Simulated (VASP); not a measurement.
# A VASP study of HfN2 (PBEsol): structure first, properties next, part 4 of 6

Wanted: the relaxed cell of HfN2 and its properties. The cell is invented: it takes the structure of a Materials Project entry for WN2 (space group 187 there), with some of its atoms replaced by other elements, volume scaled by an estimate. It may not be a known or stable phase.

VASP 6.6.1, plane waves and PAW; the level of theory is named at each step.

Still holding for the runs below: Spin-orbit coupling is off here; with elements this heavy it splits and shifts levels by tenths of an eV or more.

So far. Step 5 (Band structure (PBEsol)): There is no gap at this level. Step 6 (Density of states (PBEsol)): The finer mesh and the other smearing move the Fermi level by +0.09 eV from the 8×8×6 run, one measure of the sampling error in the zero of the bands above. Of the states within 0.3 eV of the Fermi level, the largest shares in the PAW spheres are Hf d 40 %, N p 20 % and Hf p 9 %. The rest lies in smaller channels or between the spheres.

## Step 7: Bands along the symmetry lines (TB-mBJ)

This step: TB-mBJ; plane waves and PAW (Hf_pv, N); invented cell (VASP 6.6.1).

Levels along the symmetry lines show where the bands peak and cross; KPOINTS_OPT computes them in the converged potential. TB-mBJ is a local potential fitted to gaps: it costs far less than a hybrid but gives no energy.

INCAR reads:

```
SYSTEM = HfN2
PREC = Accurate
ENCUT = 520
EDIFF = 1E-06
NELM = 150
ISMEAR = 0
SIGMA = 0.05
LREAL = .FALSE.
ALGO = Normal
METAGGA = MBJ
LASPH = .TRUE.
LORBIT = 11
LWAVE = .FALSE.
LCHARG = .FALSE.
```

POSCAR reads:

```
HfN2
1.0
    3.2267951798     -0.0000001142      0.0000000000
   -1.6133982797      2.7944862001      0.0000000000
    0.0000000000      0.0000000000      3.7742408865
Hf N
1 2
Direct
    0.6666666700      0.3333333300      0.5000000000
    0.0000000000      0.0000000000      0.8118065567
    0.0000000000      0.0000000000      0.1881934433
```

KPOINTS reads:

```
Automatic mesh
0
Gamma
8 8 6
0 0 0
```

KPOINTS_OPT reads:

```
Line mode
16
Line-mode
Reciprocal
  0.00000000   0.00000000   0.00000000 GAMMA
  0.50000000   0.00000000   0.00000000 M

  0.50000000   0.00000000   0.00000000 M
  0.33333333   0.33333333   0.00000000 K

  0.33333333   0.33333333   0.00000000 K
  0.00000000   0.00000000   0.00000000 GAMMA

  0.00000000   0.00000000   0.00000000 GAMMA
  0.00000000   0.00000000   0.50000000 A

  0.00000000   0.00000000   0.50000000 A
  0.50000000   0.00000000   0.50000000 L

  0.50000000   0.00000000   0.50000000 L
  0.33333333   0.33333333   0.50000000 H

  0.33333333   0.33333333   0.50000000 H
  0.00000000   0.00000000   0.50000000 A

  0.50000000   0.00000000   0.50000000 L
  0.50000000   0.00000000   0.00000000 M

  0.33333333   0.33333333   0.00000000 K
  0.33333333   0.33333333   0.50000000 H
```

The projector-augmented-wave data sets are Hf_pv and N (PBE family, release 64).

On the command line:

```console
$ mpirun -np 1 vasp_std
```

The log of the run:

```text
[banner, memory and clock lines left out]
running    1 mpi-ranks, on    1 nodes
 distrk:  each k-point on    1 cores,    1 groups
 distr:  one band on    1 cores,    1 groups

 POSCAR found type information on POSCAR HfN
 POSCAR found :  2 types and       3 ions
 [... a notice as in an earlier step ...]

 LDA part: xc-table for (None), standard interpolation
 POSCAR, INCAR and KPOINTS ok, starting setup
 FFT: planning ... GRIDC
 FFT: planning ... GRID_SOFT
 FFT: planning ... GRID
 WAVECAR not read
 entering main loop
       N       E                     dE             d eps       ncg     rms          rms(c)
DAV:   1     0.862278265767E+03    0.86228E+03   -0.11145E+04  1120   0.137E+03
DAV:   2     0.766442600391E+03   -0.95836E+02   -0.93247E+02  1396   0.295E+02
DAV:   3     0.762928353898E+03   -0.35142E+01   -0.35073E+01  1510   0.526E+01
DAV:   4     0.762902875826E+03   -0.25478E-01   -0.25469E-01  1396   0.487E+00
DAV:   5     0.762902481141E+03   -0.39469E-03   -0.39463E-03  1504   0.521E-01    0.564E+01
DAV:   6     0.765561670163E+03    0.26592E+01   -0.64531E+01  1474   0.626E+01    0.466E+01
DAV:   7     0.762982154944E+03   -0.25795E+01   -0.53529E+01  1204   0.379E+01    0.200E+01
DAV:   8     0.767005542805E+03    0.40234E+01   -0.44671E+01  1260   0.338E+01    0.144E+01
DAV:   9     0.766922043229E+03   -0.83500E-01   -0.38980E+01  1288   0.295E+01    0.546E+00
DAV:  10     0.768431027659E+03    0.15090E+01   -0.16255E+01  1278   0.206E+01    0.587E+00
DAV:  11     0.768328000811E+03   -0.10303E+00   -0.76348E+00  1312   0.135E+01    0.334E+00
DAV:  12     0.768370134094E+03    0.42133E-01   -0.18772E+00  1288   0.768E+00    0.485E+00
DAV:  13     0.767647007737E+03   -0.72313E+00   -0.11631E+00  1264   0.595E+00    0.408E+00
DAV:  14     0.767061795964E+03   -0.58521E+00   -0.83817E-01  1420   0.799E+00    0.668E+00
DAV:  15     0.766886216854E+03   -0.17558E+00   -0.16259E-01  1468   0.403E+00    0.823E+00
DAV:  16     0.766233835732E+03   -0.65238E+00   -0.49294E-01  1414   0.505E+00    0.114E+01
DAV:  17     0.766967037550E+03    0.73320E+00   -0.32365E-01  1318   0.335E+00    0.101E+01
DAV:  18     0.767184896799E+03    0.21786E+00   -0.30169E-01  1456   0.452E+00    0.805E+00
DAV:  19     0.767488192527E+03    0.30330E+00   -0.21041E-01  1444   0.391E+00    0.611E+00
DAV:  20     0.767469412605E+03   -0.18780E-01   -0.27175E-02  1216   0.148E+00    0.626E+00
DAV:  21     0.767928654970E+03    0.45924E+00   -0.27364E-01  1342   0.345E+00    0.417E+00
DAV:  22     0.768089374227E+03    0.16072E+00   -0.81110E-02  1318   0.267E+00    0.355E+00
DAV:  23     0.768516280809E+03    0.42691E+00   -0.18580E-01  1390   0.309E+00    0.184E+00
DAV:  24     0.768628445213E+03    0.11216E+00   -0.54524E-02  1234   0.177E+00    0.201E+00
DAV:  25     0.768655084593E+03    0.26639E-01   -0.57152E-03  1378   0.571E-01    0.187E+00
DAV:  26     0.768620043482E+03   -0.35041E-01   -0.26676E-03  1324   0.291E-01    0.208E+00
DAV:  27     0.768796278186E+03    0.17623E+00   -0.33243E-02  1354   0.120E+00    0.143E+00
DAV:  28     0.768910630887E+03    0.11435E+00   -0.13565E-02  1306   0.101E+00    0.124E+00
DAV:  29     0.769001117599E+03    0.90487E-01   -0.56749E-03  1426   0.595E-01    0.900E-01
DAV:  30     0.769197706526E+03    0.19659E+00   -0.25510E-02  1420   0.127E+00    0.359E-01
[...]
DAV:  54     0.769360108808E+03   -0.22366E-04   -0.17433E-09   578   0.263E-04    0.407E-04
DAV:  55     0.769360058149E+03   -0.50658E-04   -0.25257E-09   578   0.418E-04    0.237E-04
DAV:  56     0.769360048932E+03   -0.92176E-05   -0.56088E-10   578   0.234E-04    0.187E-04
DAV:  57     0.769360005155E+03   -0.43776E-04   -0.22873E-09   578   0.327E-04    0.556E-05
DAV:  58     0.769359997845E+03   -0.73099E-05   -0.11281E-09   578   0.263E-04    0.216E-05
DAV:  59     0.769359991506E+03   -0.63397E-05   -0.26824E-10   578   0.113E-04    0.303E-05
DAV:  60     0.769359982963E+03   -0.85424E-05   -0.13335E-10   578   0.920E-05    0.413E-05
DAV:  61     0.769359991282E+03    0.83191E-05   -0.74137E-11   578   0.741E-05    0.237E-05
DAV:  62     0.769359993289E+03    0.20066E-05   -0.30617E-11   578   0.440E-05    0.196E-05
DAV:  63     0.769359995188E+03    0.18991E-05   -0.39699E-12   578   0.154E-05    0.167E-05
DAV:  64     0.769359994110E+03   -0.10784E-05   -0.46599E-12   578   0.128E-05    0.216E-05
DAV:  65     0.769359994082E+03   -0.27672E-07   -0.94556E-13   578   0.101E-05
   1 F= 0.76935999E+03 E0= 0.76935999E+03  d E =-.250639E-12
 Start KPOINTS_OPT (optional k-point list driver)
k-point batch [1-40\144]
       N       E                     dE             ncg
DAV:   1    -0.230444061815E+04   -0.25368E+05     1120
DAV:   2    -0.598907378831E+04   -0.36846E+04     1434
DAV:   3    -0.612449153271E+04   -0.13542E+03     1516
DAV:   4    -0.612580755087E+04   -0.13160E+01     1370
DAV:   5    -0.612582910746E+04   -0.21557E-01     1540
DAV:   6    -0.612582994251E+04   -0.83505E-03     1540
DAV:   7    -0.612582995433E+04   -0.11826E-04     1376
DAV:   8    -0.612582995484E+04   -0.51026E-06     1036
[...]
k-point batch [121-144\144]
       N       E                     dE             ncg
DAV:   1     0.914321236625E+04   -0.21262E+05      672
DAV:   2     0.695055455802E+04   -0.21927E+04      872
DAV:   3     0.687660772725E+04   -0.73947E+02      918
DAV:   4     0.687593386716E+04   -0.67386E+00      834
DAV:   5     0.687591870539E+04   -0.15162E-01      956
DAV:   6     0.687591810806E+04   -0.59733E-03      958
DAV:   7     0.687591809747E+04   -0.10584E-04      840
DAV:   8     0.687591809704E+04   -0.43707E-06      648
```

It took 98 s on 1 MPI rank of Intel Xeon Platinum 8488C (Sapphire Rapids), shared host; peak memory 0.17 GiB.

Parts of OUTCAR (step 7):

```text
   NELECT =      20.0000    total number of electrons

 E-fermi :   7.3661

 k-point     1 :       0.0000    0.0000    0.0000
  band No.  band energies     occupation
    ...
      6      -2.0211      2.00000
      7       1.4732      2.00000
      8       1.4732      2.00000
      9       6.0885      2.00000
     10       6.0885      2.00000
     11       9.1159      0.00000
     12      11.2610      0.00000
     13      11.4205      0.00000
     14      11.4205      0.00000

  Total       -7.8002403     -7.8002377     -3.7892505      0.0000022      0.0000000      0.0000000
  in kB     -367.2109201   -367.2108004   -178.3860622      0.0001036      0.0000000      0.0000000
  external PRESSURE =    -304.2692609 kB  Pullay stress =       0.0000000 kB

 POSITION                                       TOTAL-FORCE (eV/Angst)
 -----------------------------------------------------------------------------------
      1.61340      0.93150      1.88712         0.000000     -0.000000      0.000000
      0.00000      0.00000      3.06395        -0.000000      0.000000     -5.546584
      0.00000      0.00000      0.71029        -0.000000      0.000000      5.546584
 -----------------------------------------------------------------------------------
    total drift:                               -0.000029      0.000017      0.000000

  FREE ENERGIE OF THE ION-ELECTRON SYSTEM (eV)
  ---------------------------------------------------
  free  energy   TOTEN  =       769.3599940821 eV

  energy  without entropy=      769.3599940821  energy(sigma->0) =      769.35999408

[... 8 parts as in an earlier step ...]

[... 9 further parts left out ...]
```

This functional is a potential without an energy, so its energies, forces and stress mean nothing and are not read.

Numbers from this step:

- SCF cycles: 65
- irreducible k-points: 40
- Fermi energy: 7.366 eV
- metallic: no
- least gap on mesh and path: 0.7334 eV
- least direct gap on mesh and path: 1.200 eV
- valence top at k: 0.3333, 0.3333, 0
- conduction bottom at k: 0.4, 0, 0
- least direct gap at k: 0.2667, 0.2667, 0

Electronic bands along the path, in eV, zero at the valence-band top; v1 is the highest filled band, c1 the lowest empty one:

| point | v4 | v3 | v2 | v1 | c1 | c2 |
| --- | --- | --- | --- | --- | --- | --- |
| Γ | -5.80 | -5.80 | -1.18 | -1.18 | 1.84 | 3.99 |
| 0.47 of the way | -6.76 | -5.45 | -1.82 | -1.29 | 1.13 | 4.01 |
| M | -7.24 | -5.07 | -2.44 | -1.62 | 0.74 | 4.91 |
| 0.47 of the way | -7.19 | -5.47 | -3.28 | -0.63 | 0.88 | 4.09 |
| K | -6.94 | -6.10 | -3.79 | 0.00 | 1.23 | 3.20 |
| 0.47 of the way | -7.05 | -5.43 | -2.58 | -0.82 | 0.85 | 4.23 |
| Γ | -5.80 | -5.80 | -1.18 | -1.18 | 1.84 | 3.99 |
| 0.47 of the way | -5.53 | -5.53 | -2.07 | -2.07 | 2.07 | 3.98 |
| A | -5.02 | -4.23 | -3.12 | -3.12 | 1.00 | 4.39 |
| 0.47 of the way | -5.51 | -4.50 | -3.77 | -2.25 | 1.98 | 4.50 |
| L | -6.02 | -4.82 | -3.71 | -0.96 | 1.85 | 5.40 |
| 0.47 of the way | -5.72 | -4.90 | -3.39 | -1.23 | 1.97 | 4.63 |
| H | -5.29 | -5.23 | -2.61 | -1.92 | 1.97 | 4.53 |
| 0.47 of the way | -5.69 | -4.59 | -3.79 | -1.84 | 2.47 | 4.10 |
| A | -5.02 | -4.23 | -3.12 | -3.12 | 1.00 | 4.39 |
| jump to L | -6.02 | -4.82 | -3.71 | -0.96 | 1.85 | 5.40 |
| 0.47 of the way | -6.67 | -5.67 | -2.51 | -1.57 | 1.28 | 5.34 |
| M | -7.24 | -5.07 | -2.44 | -1.62 | 0.74 | 4.91 |
| jump to K | -6.94 | -6.10 | -3.79 | 0.00 | 1.23 | 3.20 |
| 0.53 of the way | -6.49 | -6.21 | -2.63 | -1.31 | 1.57 | 4.03 |
| H | -5.29 | -5.23 | -2.61 | -1.92 | 1.97 | 4.53 |

Of the projections kept (Hf, N), the largest for each band there; the rest of the weight can lie on other orbitals:

| point | v4 | v3 | v2 | v1 | c1 | c2 |
| --- | --- | --- | --- | --- | --- | --- |
| Γ | N 0.70 | N 0.70 | N 0.66 | N 0.66 | Hf 0.87 | Hf 0.55 |
| M | N 0.71 | N 0.82 | N 0.55 | N 0.66 | Hf 0.93 | Hf 0.87 |
| K | N 0.76 | N 0.75 | Hf 0.50 | N 0.77 | Hf 0.91 | Hf 0.94 |
| Γ | N 0.70 | N 0.70 | N 0.66 | N 0.66 | Hf 0.87 | Hf 0.55 |
| A | N 0.84 | N 0.91 | Hf 0.53 | Hf 0.53 | Hf 0.76 | Hf 0.93 |
| L | N 0.73 | N 0.86 | N 0.51 | N 0.68 | Hf 0.77 | Hf 0.73 |

The electronic bands as a text plot (rows in eV, shown from -8.0 to 3.2 only):

```
    3.0 |           +
    2.5 |                             +         ++
    2.0 |++                 ++++     + +++++++++  +   +        ++
    1.6 |  +              ++    +   +              +   ++    ++
    1.1 |   +     ++++   +       +++                ++   +  +
    0.6 |    +++++    +++                                 ++
    0.2 |           *
   -0.3 |         ** **                                     *
   -0.8 |              **                *            *      *
   -1.2 |*****   *       *****         ** **           **     *
   -1.7 |  ** ***         *   *       *     ******       ***
   -2.2 |    ***         *     *     *            *      **    **
   -2.6 |       *       *       *   *        **    *    *  *  * *
   -3.1 |        *     *         ***        *  *    ** *     *
   -3.6 |         *****             **  ****    ***** *     *
   -4.0 |                         **  **             *
   -4.5 |                        *  ****         ****
   -5.0 |     ***                ***    *********   ***   **
   -5.4 |  ***   **   *****    **   **      ****  ***    *      *
   -5.9 |**        ***     ****      *******    ***   ***      *
   -6.4 |  *              *           **         *      *   ***
   -6.8 |   **     ***  **     *        ***     *     ****  ***
   -7.3 |     *****   **                   *****         *** * **
   -7.8 |                                                   *
         Γ      M   K       Γ     A      L   H       A|L  M|K   H
```

The gap is 0.73 eV, indirect, from K to a point between the labelled ones.

[end of part 4 of 6]

[Lines on the potential files, build, host, timing and source positions are cut from VASP's logs without a mark.]

[Logs are printed without paths, hosts, clocks, repeated set-up lines and the standing remarks that a program may print on its own settings, such as how far it seeks lower states.]

[Hosts, paths, dates, database ids (printed as entryN), source tags and the programs' standing remarks are cut or masked in the printed files.]

[A measured line is paired with the nearest computed mode of its activity, which favours agreement.]

[In band tables of VASP the shares of atoms and orbitals are scaled to a sum of 1 inside the atoms' spheres.]
